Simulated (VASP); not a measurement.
Data:

```xyz
63
Lattice="7.1466 0.0000 0.0000 0.0000 7.1466 0.0000 0.0000 0.0000 7.1466" Properties=species:S:1:pos:R:3 pbc="T T T"
C      3.5733     0.0000     0.0000
C      4.4666     0.8933     0.8933
C      5.3599     1.7866     0.0000
C      6.2532     2.6800     0.8933
C      5.3599     0.0000     1.7866
C      6.2532     0.8933     2.6800
C      0.0000     0.0000     0.0000
C      0.8933     0.8933     0.8933
C      1.7866     1.7866     0.0000
C      2.7073     2.6848     0.8591
C      3.5733     3.5733     0.0000
C      4.4883     4.4181     0.8946
C      5.3599     5.3599     0.0000
C      6.2532     6.2532     0.8933
C      1.7866     0.0000     1.7866
C      2.7141     0.9039     2.6755
C      3.5936     1.8359     1.8003
C      4.4183     2.6439     2.6945
C      5.3103     3.5304     1.7935
C      6.2702     4.5014     2.6554
C      3.5733     0.0000     3.5733
C      4.5162     0.8533     4.4963
C      5.3173     1.7648     3.5318
C      6.2942     2.7022     4.4951
C      5.3599     0.0000     5.3599
C      6.2532     0.8933     6.2532
C      0.0000     3.5733     0.0000
C      0.8933     4.4666     0.8933
C      1.7866     5.3599     0.0000
C      2.6800     6.2532     0.8933
C      0.0000     1.7866     1.7866
C      0.9001     2.6810     2.6806
C      1.7826     3.5777     1.7943
C      2.6334     4.4364     2.6562
C      3.5882     5.4078     1.8083
C      4.4857     6.2510     2.6938
C      0.0000     0.0000     3.5733
C      0.8933     0.8933     4.4666
C      1.7388     1.7477     3.5478
C      2.7155     2.6309     4.4290
C      4.4456     4.4706     4.4279
C      5.3885     5.3301     3.5675
C      6.2532     6.2532     4.4666
C      1.7866     0.0000     5.3599
C      2.6800     0.8933     6.2532
C      3.5662     1.8019     5.3554
C      4.5069     2.6819     6.2970
C      5.3585     3.5415     5.3273
C      6.2532     4.4666     6.2532
C      0.0000     5.3599     1.7866
C      0.8933     6.2532     2.6800
C      0.0000     3.5733     3.5733
C      0.8886     4.4302     4.4214
C      1.7383     5.4019     3.5478
C      2.6517     6.2407     4.4600
C      0.0000     1.7866     5.3599
C      0.8933     2.6800     6.2532
C      1.7863     3.5270     5.3127
C      2.6347     4.4459     6.2079
C      3.6147     5.3634     5.3620
C      4.4666     6.2532     6.2532
C      0.0000     5.3599     5.3599
C      0.8933     6.2532     6.2532
```

Method: PBE GGA, VASP's PBE PAW potentials (set 64) (plane waves; VASP 6.6.1). Run with PREC = Normal, LREAL = Auto, ISYM = 0, EDIFF = 1E-5, 400 eV cut-off, 1×1×1 Γ-centred mesh, Gaussian smearing of 0.050 eV, potentials C.

At this cut-off the stress carries a Pulay error, which pulls relaxed volumes low. The supercell is sampled at Γ alone, which is coarse: total energies, pressure and levels can be off, energies of defects by several tenths of an eV.

### Question
The ions are relaxed. What does this cell relax into?

### Answer

```xyz
63
Lattice="7.1466 0.0000 0.0000 0.0000 7.1466 0.0000 0.0000 0.0000 7.1466" Properties=species:S:1:pos:R:3 pbc="T T T"
C      3.5734     7.1434     7.1424
C      4.4701     0.8812     0.8768
C      5.3566     1.7875     7.1378
C      6.2517     2.6704     0.8910
C      5.3636     7.1430     1.7786
C      6.2658     0.8812     2.6723
C      7.1464     7.1427     7.1424
C      0.8931     0.8934     0.8892
C      1.7900     1.7874     0.0009
C      2.6899     2.6818     0.9009
C      3.5733     3.5690     7.1426
C      4.4559     4.4565     0.9016
C      5.3565     5.3511     0.0017
C      6.2530     6.2456     0.8896
C      1.7820     7.1423     1.7780
C      2.6777     0.8790     2.6737
C      3.5773     1.7724     1.7905
C      4.5125     2.5640     2.6305
C      5.3205     3.5674     1.8222
C      6.2410     4.4564     2.6866
C      3.5733     7.1421     3.5691
C      4.4686     0.8788     4.4642
C      5.3520     1.7724     3.5652
C      6.2417     2.6819     4.4527
C      5.3646     7.1422     5.3601
C      6.2535     0.8934     6.2492
C      0.0001     3.5693     7.1426
C      0.8938     4.4687     0.8901
C      1.7898     5.3513     7.1365
C      2.6761     6.2585     0.8757
C      0.0052     1.7878     1.7860
C      0.9049     2.6821     2.6861
C      1.8245     3.5716     1.8203
C      2.6306     4.5758     2.6262
C      3.5681     5.3663     1.7897
C      4.4681     6.2588     2.6745
C      7.1465     7.1433     3.5687
C      0.8808     0.8810     4.4655
C      1.7946     1.7726     3.5734
C      2.6342     2.5640     4.5082
C      4.5161     4.5752     4.5120
C      5.3524     5.3662     3.5743
C      6.2667     6.2581     4.4657
C      1.7828     7.1426     5.3594
C      2.6765     0.8809     6.2613
C      3.5696     1.7723     5.3478
C      4.4569     2.6820     6.2375
C      5.3221     3.5715     5.3180
C      6.2528     4.4689     6.2484
C      7.1408     5.3514     1.7861
C      0.8801     6.2581     2.6722
C      7.1463     3.5691     3.5692
C      0.9058     4.4562     4.4519
C      1.7942     5.3657     3.5635
C      2.6787     6.2586     4.4639
C      7.1418     1.7876     5.3526
C      0.8950     2.6702     6.2478
C      1.8263     3.5671     5.3165
C      2.6909     4.4564     6.2370
C      3.5785     5.3662     5.3488
C      4.4703     6.2580     6.2624
C      0.0056     5.3514     5.3523
C      0.8935     6.2457     6.2489
```

### Question
How much energy does the relaxation gain?

### Answer
The energy (σ→0) changes by -40.3 meV/atom, in 14 ionic steps.

```json
[
 {"step": "1", "E(σ→0) (eV)": "-559.1314", "max force (eV/Å)": "5.574", "pressure (GPa)": "-2.84", "volume (Å³)": "365.00"},
 {"step": "2", "E(σ→0) (eV)": "-555.8783", "max force (eV/Å)": "8.683", "pressure (GPa)": "2.33", "volume (Å³)": "365.00"},
 {"step": "3", "E(σ→0) (eV)": "-561.2668", "max force (eV/Å)": "1.680", "pressure (GPa)": "-2.87", "volume (Å³)": "365.00"},
 {"step": "4", "E(σ→0) (eV)": "-561.5415", "max force (eV/Å)": "0.958", "pressure (GPa)": "-1.81", "volume (Å³)": "365.00"},
 {"step": "5", "E(σ→0) (eV)": "-561.5819", "max force (eV/Å)": "0.698", "pressure (GPa)": "-2.14", "volume (Å³)": "365.00"},
 {"step": "6", "E(σ→0) (eV)": "-561.6260", "max force (eV/Å)": "0.658", "pressure (GPa)": "-1.70", "volume (Å³)": "365.00"},
 {"step": "7", "E(σ→0) (eV)": "-561.6534", "max force (eV/Å)": "0.272", "pressure (GPa)": "-1.90", "volume (Å³)": "365.00"},
 {"step": "8", "E(σ→0) (eV)": "-561.6662", "max force (eV/Å)": "0.248", "pressure (GPa)": "-1.73", "volume (Å³)": "365.00"},
 {"step": "9", "E(σ→0) (eV)": "-561.6684", "max force (eV/Å)": "0.122", "pressure (GPa)": "-1.78", "volume (Å³)": "365.00"},
 {"step": "10", "E(σ→0) (eV)": "-561.6713", "max force (eV/Å)": "0.095", "pressure (GPa)": "-1.72", "volume (Å³)": "365.00"},
 {"step": "11", "E(σ→0) (eV)": "-561.6717", "max force (eV/Å)": "0.068", "pressure (GPa)": "-1.74", "volume (Å³)": "365.00"},
 {"step": "12", "E(σ→0) (eV)": "-561.6729", "max force (eV/Å)": "0.050", "pressure (GPa)": "-1.72", "volume (Å³)": "365.00"},
 {"step": "13", "E(σ→0) (eV)": "-561.6729", "max force (eV/Å)": "0.054", "pressure (GPa)": "-1.72", "volume (Å³)": "365.00"},
 {"step": "14", "E(σ→0) (eV)": "-561.6734", "max force (eV/Å)": "0.030", "pressure (GPa)": "-1.70", "volume (Å³)": "365.00"}
]
```

The cell is a supercell with a defect, built from C (diamond): vac_C. The run is not spin-polarised, so no state with unpaired spins was tried.
